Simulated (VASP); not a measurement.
# Gap, carriers and strain in GeMo (Fm-3m)

The runs below take GeMo at its given cell and follow the band edges through several levels. The cell is generated by rule, not measured, and may not be a known phase.

Method: PBE; plane waves and PAW (Mo_sv, Ge_d), in the first sound run; inputs show where later runs differ, in VASP 6.6.1.

The structure was built from a prototype and need not be the compound's stable phase.

### Step 1. Starting point

The structure is cubic, space group Fm-3m (No. 225). Conventional cell: a = 5.500 Å, b = 5.500 Å, c = 5.500 Å, α = 90.00°, β = 90.00°, γ = 90.00°. Mo has 6 Ge at 2.75 Å nearest. Nearest to Ge lie 6 Mo at 2.75 Å. Farther neighbours are not listed.

As a file:

```cif
data_structure
_symmetry_space_group_name_H-M 'P 1'
_symmetry_Int_Tables_number 1
_cell_length_a 3.8891
_cell_length_b 3.8891
_cell_length_c 3.8891
_cell_angle_alpha 60.000
_cell_angle_beta 60.000
_cell_angle_gamma 60.000
_cell_volume 41.59
loop_
_atom_site_label
_atom_site_type_symbol
_atom_site_fract_x
_atom_site_fract_y
_atom_site_fract_z
_atom_site_occupancy
Mo1 Mo 0.00000 0.00000 0.00000 1
Ge2 Ge 0.50000 0.50000 0.50000 1
```

### Step 2. Relaxation of the atoms

The cell is kept as given; the atoms are relaxed first, so that no residual force shifts the band edges.

Input file INCAR:

```
SYSTEM = GeMo
PREC = Accurate
ENCUT = 410
EDIFF = 1E-06
NELM = 100
ISMEAR = 0
SIGMA = 0.02
LREAL = .FALSE.
ALGO = Normal
GGA = PE
NBANDS = 20
LORBIT = 11
LWAVE = .FALSE.
LCHARG = .FALSE.
KPAR = 4
IBRION = 2
NSW = 40
ISIF = 2
EDIFFG = -0.005
```

Input file POSCAR:

```
GeMo
1.0
    0.0000000000      2.7500000000      2.7500000000
    2.7500000000      0.0000000000      2.7500000000
    2.7500000000      2.7500000000      0.0000000000
Mo Ge
1 1
Direct
    0.0000000000      0.0000000000      0.0000000000
    0.5000000000      0.5000000000      0.5000000000
```

Input file KPOINTS:

```
Automatic mesh
0
Gamma
8 8 8
0 0 0
```

The projector-augmented-wave data sets are Mo_sv and Ge_d (PBE family, release 64).

Started as:

```
mpirun -np 4 vasp_std
```

The log of the run:

```text
[banner, memory and clock lines left out]
running    4 mpi-ranks, on    1 nodes
 distrk:  each k-point on    1 cores,    4 groups
 distr:  one band on    1 cores,    1 groups

 POSCAR found type information on POSCAR MoGe
 POSCAR found :  2 types and       2 ions
 LDA part: xc-table for (Slater+PW92), standard interpolation
 POSCAR, INCAR and KPOINTS ok, starting setup
 FFT: planning ... GRIDC
 FFT: planning ... GRID_SOFT
 FFT: planning ... GRID
 WAVECAR not read
 entering main loop
       N       E                     dE             d eps       ncg     rms          rms(c)
DAV:   1     0.214589621630E+03    0.21459E+03   -0.13044E+04  1356   0.272E+03
DAV:   2     0.428598240564E+01   -0.21030E+03   -0.20464E+03  1216   0.587E+02
DAV:   3    -0.145352151544E+02   -0.18821E+02   -0.18221E+02  1304   0.117E+02
DAV:   4    -0.150720592333E+02   -0.53684E+00   -0.53511E+00  1284   0.207E+01
DAV:   5    -0.150805871358E+02   -0.85279E-02   -0.85223E-02  1312   0.296E+00    0.932E+00
DAV:   6    -0.141585468191E+02    0.92204E+00   -0.69650E+00  1288   0.154E+01    0.282E+00
DAV:   7    -0.139644326343E+02    0.19411E+00   -0.94626E-01  1360   0.777E+00    0.130E+00
DAV:   8    -0.139582348254E+02    0.61978E-02   -0.45121E-02  1412   0.213E+00    0.312E-01
DAV:   9    -0.139581159416E+02    0.11888E-03   -0.14936E-03  1316   0.423E-01    0.101E-01
DAV:  10    -0.139580720088E+02    0.43933E-04   -0.74684E-04  1468   0.384E-01    0.330E-02
DAV:  11    -0.139580752078E+02   -0.31989E-05   -0.53603E-05  1248   0.665E-02    0.127E-02
DAV:  12    -0.139580728596E+02    0.23482E-05   -0.68212E-06  1068   0.174E-02    0.157E-03
DAV:  13    -0.139580727846E+02    0.74988E-07   -0.37271E-07   648   0.578E-03
   1 F= -.13958073E+02 E0= -.13957220E+02  d E =-.139581E+02
 curvature:   0.00 expect dE= 0.000E+00 dE for cont linesearch  0.000E+00
 trial: gam= 0.00000 g(F)=  0.787E-58 g(S)=  0.000E+00 ort = 0.000E+00 (trialstep = 0.100E+01)
 search vector abs. value=  0.100E-09
 reached required accuracy - stopping structural energy minimisation
```

Run time: 4.6 s. Hardware: 4 MPI ranks of AMD EPYC 9R14 (Zen 4), shared host; peak memory 0.54 GiB; 16 s of CPU time.

The logs omit lines about the potential files and the build; timing stands in the text.

From OUTCAR (step 2):

```text
ion  position               nearest neighbor table
   1  0.000  0.000  0.000-   2 2.75   2 2.75   2 2.75   2 2.75   2 2.75   2 2.75
   2  0.500  0.500  0.500-   1 2.75   1 2.75   1 2.75   1 2.75   1 2.75   1 2.75

  LATTYP: Found a face centered cubic cell.
 ALAT       =     5.5000000000

 Subroutine GETGRP returns: Found 48 space group operations
 (whereof 48 operations were pure point group operations)

The static configuration has the point symmetry O_h .

 Found     29 irreducible k-points:

   k-points           NKPTS =     29   k-points in BZ     NKDIM =     29   number of bands    NBANDS=     20

   dimension x,y,z NGX =    28 NGY =   28 NGZ =   28
   dimension x,y,z NGXF=    56 NGYF=   56 NGZF=   56

   ENCUT  =  410.0 eV  30.13 Ry    5.49 a.u.   6.42  6.42  6.42*2*pi/ulx,y,z

   NELECT =      28.0000    total number of electrons

 k-points in reciprocal lattice and weights: Automatic mesh
   0.00000000  0.00000000  0.00000000       0.002
   0.12500000  0.00000000  0.00000000       0.016
   0.25000000  0.00000000  0.00000000       0.016
   0.37500000  0.00000000  0.00000000       0.016
   0.50000000  0.00000000  0.00000000       0.008
   0.12500000  0.12500000  0.00000000       0.012
   0.25000000  0.12500000  0.00000000       0.047
   0.37500000  0.12500000  0.00000000       0.047
   0.50000000  0.12500000  0.00000000       0.047
[...]
-0.37500000  0.50000000  0.12500000       0.023
  -0.25000000  0.50000000  0.25000000       0.012

 average (electrostatic) potential at core
       1 -74.9694       2 -71.9172

 E-fermi :   7.0966

 k-point     1 :       0.0000    0.0000    0.0000
  band No.  band energies     occupation
    ...
     11       5.9719      2.00000
     12       5.9719      2.00000
     13       5.9719      2.00000
     14       6.3347      2.00000
     15       6.3347      2.00000
     16       9.3151      0.00000
     17       9.3151      0.00000
     18       9.3151      0.00000
     19      13.1852      0.00000
     20      15.6567      0.00000

 k-point     2 :       0.1250    0.0000    0.0000
  band No.  band energies     occupation
    ...
     11       5.5764      2.00000
     12       5.7664      2.00000
     13       5.7664      2.00000
     14       6.2102      2.00000
     15       6.2102      2.00000
     16       8.5917      0.00000
     17      10.0240      0.00000
     18      10.0241      0.00000
     19      14.2016      0.00000
     20      15.7167      0.00000

 k-point     3 :       0.2500    0.0000    0.0000
  band No.  band energies     occupation
    ...
     11       4.3494      2.00000
     12       5.0310      2.00000
     13       5.0311      2.00000
     14       6.5754      2.00000
     15       6.5754      2.00000
     16       7.9801      0.00000
     17      11.4139      0.00000
     18      11.4139      0.00000
     19      13.7699      0.00000
     20      16.8526      0.00000

  Total       -5.3338055     -5.3338055     -5.3338055     -0.0000000      0.0000000     -0.0000000
  in kB     -205.4564027   -205.4564027   -205.4564027     -0.0000000      0.0000000     -0.0000000
  external PRESSURE =    -205.4564027 kB  Pullay stress =       0.0000000 kB

  energy-cutoff  :      410.00
  volume of cell :       41.59
      direct lattice vectors                 reciprocal lattice vectors
     0.000000000  2.750000000  2.750000000    -0.181818182  0.181818182  0.181818182
     2.750000000  0.000000000  2.750000000     0.181818182 -0.181818182  0.181818182
     2.750000000  2.750000000  0.000000000     0.181818182  0.181818182 -0.181818182

 POSITION                                       TOTAL-FORCE (eV/Angst)
 -----------------------------------------------------------------------------------
      0.00000      0.00000      0.00000         0.000000      0.000000      0.000000
      2.75000      2.75000      2.75000        -0.000000     -0.000000     -0.000000
 -----------------------------------------------------------------------------------
    total drift:                                0.000000      0.000000      0.000000

  FREE ENERGIE OF THE ION-ELECTRON SYSTEM (eV)
  ---------------------------------------------------
  free  energy   TOTEN  =       -13.9580727846 eV

  energy  without entropy=      -13.9563668583  energy(sigma->0) =      -13.95721982

 reached required accuracy - stopping structural energy minimisation

 total charge
# of ion       s       p       d       tot
------------------------------------------
    1        2.198   6.072   3.862  12.132
    2        1.131   1.165  10.025  12.321
--------------------------------------------------
tot          3.328   7.237  13.887  24.453

[... 3 further parts left out ...]
```

The k-mesh is coarse for a metal. The run keeps the 48 symmetry operations of its start, so it cannot find a distortion of lower symmetry.

The forces vanish from the start, and no atom moves.

This step gave:

```
SCF cycles              : 13
electrons               : 28
bands                   : 20
irreducible k-points    : 29
symmetry operations     : 48
free energy (TOTEN)     : -13.96 eV
energy at zero smearing : -13.96 eV
Fermi energy            : 7.097 eV
pressure                : -20.55 GPa
metallic                : yes
```

### Step 3. Bands on a dense mesh

A dense even mesh and a path are solved together, since either alone can miss a band edge.

INCAR, as its differences from that of step 2:

```diff
@@ -10,3 +10,3 @@
 GGA = PE
-NBANDS = 20
+NBANDS = 26
 LORBIT = 11
@@ -15,5 +15,2 @@
 KPAR = 4
-IBRION = 2
-NSW = 40
 ISIF = 2
-EDIFFG = -0.005
```

POSCAR is that of step 2.

Input file KPOINTS:

```
Automatic mesh
0
Gamma
12 12 12
0 0 0
```

Input file KPOINTS_OPT:

```
Line mode
24
Line-mode
Reciprocal
  0.00000000   0.00000000   0.00000000 GAMMA
  0.50000000   0.00000000   0.50000000 X

  0.50000000   0.00000000   0.50000000 X
  0.50000000   0.25000000   0.75000000 W

  0.50000000   0.25000000   0.75000000 W
  0.37500000   0.37500000   0.75000000 K

  0.37500000   0.37500000   0.75000000 K
  0.00000000   0.00000000   0.00000000 GAMMA

  0.00000000   0.00000000   0.00000000 GAMMA
  0.50000000   0.50000000   0.50000000 L

  0.50000000   0.50000000   0.50000000 L
  0.62500000   0.25000000   0.62500000 U

  0.62500000   0.25000000   0.62500000 U
  0.50000000   0.25000000   0.75000000 W

  0.50000000   0.25000000   0.75000000 W
  0.50000000   0.50000000   0.50000000 L

  0.50000000   0.50000000   0.50000000 L
  0.37500000   0.37500000   0.75000000 K

  0.62500000   0.25000000   0.62500000 U
  0.50000000   0.00000000   0.50000000 X
```

Started as:

```
mpirun -np 4 vasp_std
```

The log of the run:

```text
[... set-up lines as in an earlier step ...]
 entering main loop
       N       E                     dE             d eps       ncg     rms          rms(c)
DAV:   1     0.195197817929E+03    0.19520E+03   -0.12056E+04  4866   0.205E+03
DAV:   2     0.278376364796E+01   -0.19241E+03   -0.18245E+03  3910   0.472E+02
DAV:   3    -0.147142788275E+02   -0.17498E+02   -0.17197E+02  4240   0.906E+01
DAV:   4    -0.150868657700E+02   -0.37259E+00   -0.37216E+00  4248   0.134E+01
DAV:   5    -0.150909521825E+02   -0.40864E-02   -0.40862E-02  4204   0.165E+00    0.931E+00
DAV:   6    -0.141539592279E+02    0.93699E+00   -0.43831E+00  4086   0.118E+01    0.279E+00
DAV:   7    -0.139775996690E+02    0.17636E+00   -0.66238E-01  4710   0.595E+00    0.129E+00
DAV:   8    -0.139675170600E+02    0.10083E-01   -0.33826E-02  4482   0.137E+00    0.360E-01
DAV:   9    -0.139670753035E+02    0.44176E-03   -0.21206E-03  4324   0.335E-01    0.934E-02
DAV:  10    -0.139670538982E+02    0.21405E-04   -0.56552E-04  4938   0.260E-01    0.351E-02
DAV:  11    -0.139670534923E+02    0.40592E-06   -0.49049E-05  4178   0.425E-02    0.117E-02
DAV:  12    -0.139670522293E+02    0.12629E-05   -0.36436E-06  4088   0.185E-02    0.193E-03
DAV:  13    -0.139670521823E+02    0.46996E-07   -0.36313E-07  2094   0.460E-03
   1 F= -.13967052E+02 E0= -.13966742E+02  d E =-.619682E-03
 Start KPOINTS_OPT (optional k-point list driver)
k-point batch [1-72\240]
       N       E                     dE             ncg
DAV:   1    -0.145117465800E+05   -0.70519E+05     4856
DAV:   2    -0.283952489092E+05   -0.13884E+05     3892
DAV:   3    -0.296028468350E+05   -0.12076E+04     4366
DAV:   4    -0.296292174416E+05   -0.26371E+02     4280
DAV:   5    -0.296295157553E+05   -0.29831E+00     4226
DAV:   6    -0.296295220455E+05   -0.62902E-02     4314
DAV:   7    -0.296295222297E+05   -0.18420E-03     4274
DAV:   8    -0.296295222351E+05   -0.53527E-05     3270
DAV:   9    -0.296295222357E+05   -0.61756E-06     2348
[...]
k-point batch [217-240\240]
       N       E                     dE             ncg
DAV:   1     0.372163278474E+05   -0.27511E+05     1620
DAV:   2     0.325082649801E+05   -0.47081E+04     1250
DAV:   3     0.320625796789E+05   -0.44569E+03     1566
DAV:   4     0.320521008199E+05   -0.10479E+02     1388
DAV:   5     0.320519827786E+05   -0.11804E+00     1456
DAV:   6     0.320519803304E+05   -0.24482E-02     1358
DAV:   7     0.320519802611E+05   -0.69268E-04     1490
DAV:   8     0.320519802591E+05   -0.20845E-05     1006
DAV:   9     0.320519802588E+05   -0.24065E-06      768
```

It took 29 s on 4 MPI ranks; peak memory 0.76 GiB; 1.9 min of CPU time.

OUTCAR, selected parts (step 3):

```text
The static configuration has the point symmetry O_h .

 Found     72 irreducible k-points:

   k-points           NKPTS =     72   k-points in BZ     NKDIM =     72   number of bands    NBANDS=     26

   NELECT =      28.0000    total number of electrons

 E-fermi :   7.0562

 k-point     1 :       0.0000    0.0000    0.0000
  band No.  band energies     occupation
    ...
     11       5.9473      2.00000
     12       5.9473      2.00000
     13       5.9473      2.00000
     14       6.3062      2.00000
     15       6.3062      2.00000
     16       9.3189      0.00000
     17       9.3189      0.00000
     18       9.3189      0.00000
     19      13.1868      0.00000
     20      15.6627      0.00000
    ...

 k-point     2 :       0.0833    0.0000    0.0000
  band No.  band energies     occupation
    ...
     11       5.7794      2.00000
     12       5.9146      2.00000
     13       5.9146      2.00000
     14       6.1679      2.00000
     15       6.1679      2.00000
     16       8.9197      0.00000
     17       9.6600      0.00000
     18       9.6600      0.00000
     19      13.7394      0.00000
     20      15.7004      0.00000
    ...

  Total       -5.3467429     -5.3467429     -5.3467429      0.0000000      0.0000000      0.0000000
  in kB     -205.9547455   -205.9547455   -205.9547455      0.0000000      0.0000000      0.0000000
  external PRESSURE =    -205.9547455 kB  Pullay stress =       0.0000000 kB

  FREE ENERGIE OF THE ION-ELECTRON SYSTEM (eV)
  ---------------------------------------------------
  free  energy   TOTEN  =       -13.9670521823 eV

  energy  without entropy=      -13.9664325006  energy(sigma->0) =      -13.96674234

 total charge
# of ion       s       p       d       tot
------------------------------------------
    1        2.202   6.073   3.848  12.123
    2        1.131   1.169  10.024  12.323
--------------------------------------------------
tot          3.333   7.241  13.873  24.447

[... 7 parts as in an earlier step ...]

[... 6 further parts left out ...]
```

This step gave:

```yaml
bands: 26
irreducible_k_points: 72
free_energy_toten: -13.97 eV
energy_at_zero_smearing: -13.97 eV
fermi_energy: 7.056 eV
pressure: -20.60 GPa
```

Electronic bands along the path, in eV, zero at the Fermi level; # counts the bands kept:

```csv
point,#2,#3,#4,#5,#6,#7,#8,#9
Γ,-1.11,-1.11,-1.11,-0.75,-0.75,2.26,2.26,2.26
0.52 of the way,-3.23,-1.79,-1.06,-1.06,-0.45,2.20,2.20,3.01
X,-3.17,-2.27,-0.16,-0.05,-0.05,0.56,0.56,1.82
0.52 of the way,-3.14,-2.59,-1.97,0.35,0.56,0.68,0.95,1.79
W,-2.96,-2.96,-2.77,0.56,0.73,0.73,1.16,1.71
0.48 of the way,-3.17,-3.06,-2.32,0.15,0.41,0.95,1.53,2.06
K,-3.30,-3.10,-1.95,-0.32,0.33,1.05,1.65,2.72
0.52 of the way,-3.03,-2.29,-2.19,-0.63,-0.08,1.51,2.44,5.70
Γ,-1.11,-1.11,-1.11,-0.75,-0.75,2.26,2.26,2.26
0.48 of the way,-2.59,-1.98,-1.98,-0.55,-0.55,0.93,4.22,4.22
L,-5.03,-2.77,-2.77,0.17,0.17,1.00,4.57,6.58
0.48 of the way,-4.54,-2.83,-2.54,0.08,0.18,0.85,3.53,4.67
U,-3.30,-3.10,-1.95,-0.32,0.33,1.05,1.65,2.72
0.48 of the way,-3.19,-3.07,-2.27,0.09,0.39,0.96,1.56,2.13
W,-2.96,-2.96,-2.77,0.56,0.73,0.73,1.16,1.71
0.52 of the way,-4.39,-2.83,-2.51,0.13,0.16,0.81,3.43,3.77
L,-5.03,-2.77,-2.77,0.17,0.17,1.00,4.57,6.58
0.48 of the way,-4.54,-2.83,-2.54,0.08,0.18,0.85,3.53,4.67
K,-3.30,-3.10,-1.95,-0.32,0.33,1.05,1.65,2.72
jump to U,-3.30,-3.10,-1.95,-0.32,0.33,1.05,1.65,2.72
0.52 of the way,-3.16,-2.49,-1.13,-0.34,0.51,0.68,1.15,1.80
X,-3.17,-2.27,-0.16,-0.05,-0.05,0.56,0.56,1.82
```

Of the projections kept (Mo, Ge), the largest for each band there; the rest of the weight can lie on other orbitals:

```csv
point,#2,#3,#4,#5,#6,#7,#8,#9
Γ,Mo 0.97,Mo 0.97,Mo 0.97,Mo 0.94,Mo 0.94,Ge 0.94,Ge 0.94,Ge 0.94
X,Ge 0.76,Mo 0.95,Mo 0.96,Ge 0.85,Ge 0.85,Mo 1.00,Mo 1.00,Mo 0.90
W,Mo 0.58,Mo 0.58,Mo 0.64,Mo 1.00,Mo 0.81,Mo 0.81,Mo 0.88,Mo 0.86
K,Mo 0.63,Ge 0.55,Mo 0.70,Mo 0.81,Mo 1.00,Mo 0.93,Mo 0.88,Mo 0.65
Γ,Mo 0.97,Mo 0.97,Mo 0.97,Mo 0.94,Mo 0.94,Ge 0.94,Ge 0.94,Ge 0.94
L,Mo 0.57,Mo 0.74,Mo 0.74,Mo 0.99,Mo 0.99,Mo 0.94,Ge 0.79,Mo 0.53
```

The electronic bands as a text plot (rows in eV, shown from -8.0 to 4.0 only):

```
    3.8 |       *         *          *      **       **     *
    3.3 |     **         *      *             *      *     *
    2.8 |  ***          *           *        * *    *        *
    2.3 |*****  *      *    ********            *  *        * *
    1.8 |     *  ********* *  ***  *          ******         ****
    1.3 |      *    *** ******      **         * **          * *
    0.8 |       ********              ********* ************* ***
    0.3 |         ***  *******           ********* **************
   -0.2 |    ******     ** ** *       ***    ****           *****
   -0.7 |**** **  *          *********                          *
   -1.2 |*****                  *****                          *
   -1.7 |   **     *           *    **         *              *
   -2.2 |  *  *******  ****  **      ***     ** *   *      ***  *
   -2.7 |   *       ***   *** *       * ******   ************  *
   -3.2 |    *  **********   *                **** *         ****
   -3.7 |     **         ** *          *      *     *       **
   -4.2 |                  *            *    *       *     *
   -4.7 |                                  **         ** **
   -5.2 |                                **             *
   -5.7 |
   -6.2 |
   -6.7 |
   -7.2 |
   -7.7 |                                 *             *
         Γ       X    W  K        Γ      L     U  W     L   K|U X
```

At -20.6 GPa the cell is away from the equilibrium volume of this level: left free, it would shrink.

(Continued in part 2 of 3.)

[Lines on the potential files, build, host, timing and source positions are cut from VASP's logs without a mark.]

[Logs are printed without paths, hosts, clocks, repeated set-up lines and the standing remarks that a program may print on its own settings, such as how far it seeks lower states.]

[Hosts, paths, dates, database ids (printed as entryN), source tags and the programs' standing remarks are cut or masked in the printed files.]

[In band tables of VASP the shares of atoms and orbitals are scaled to a sum of 1 inside the atoms' spheres.]
